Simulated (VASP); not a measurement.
Energy against volume of MnAs (NiAs type). Computed with vdW-DF2, VASP's PBE PAW potentials (set 64) (plane waves; VASP). Numerical set-up: 520 eV cut-off, 9×9×7 Γ-centred mesh, first-order Methfessel-Paxton smearing of 0.10 eV, potentials Mn_pv As.

Shape and ions are relaxed at each volume.

```csv
V (Å³/atom),E (eV/atom)
14.791,-3.67716
15.263,-3.69649
15.735,-3.70272
16.207,-3.69786
```

Task: Fit these four points and predict the energy of the run at 16.680 Å³/atom.

Result: A cubic in V^(−2/3), the third-order Birch-Murnaghan form, passes through the four points with V0 = 15.75 Å³/atom and B0 = 125 GPa, and gives -3.6836 eV/atom there. The run gave -3.6837 eV/atom, -0.1 meV/atom from the fit; all five points give B0 = 124 GPa.

The compound is MnAs in the NiAs type structure. It was relaxed first, which changed the volume by -8 %.
